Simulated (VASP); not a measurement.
Data:

```
CELL_PARAMETERS angstrom
      1.35188    -2.37717     0.00000
      1.35188     2.37717     0.00000
      0.00000     0.00000     4.39742
ATOMIC_POSITIONS crystal
  Tc 0.33628 0.66372 0.25000
  Tc 0.66372 0.33628 0.75000
```

Calculation: PBE GGA, VASP's PBE PAW potentials (set 64) (plane waves; VASP). Numerical set-up: 480 eV cut-off, 14×14×8 Γ-centred mesh, first-order Methfessel-Paxton smearing of 0.10 eV, potentials Tc_pv.

**Question.** Give the stress tensor in GPa (positive for a compressed cell).

**Answer.** 
```
8.18  0.00  0.00
0.00  5.03  0.00
0.00  0.00  3.67
```
The pressure is its mean diagonal, 5.63 GPa.

The compound is Tc in the hcp structure. This cell was strained or had an atom moved on purpose. Symmetry was kept, so distortions that lower it aren't found.
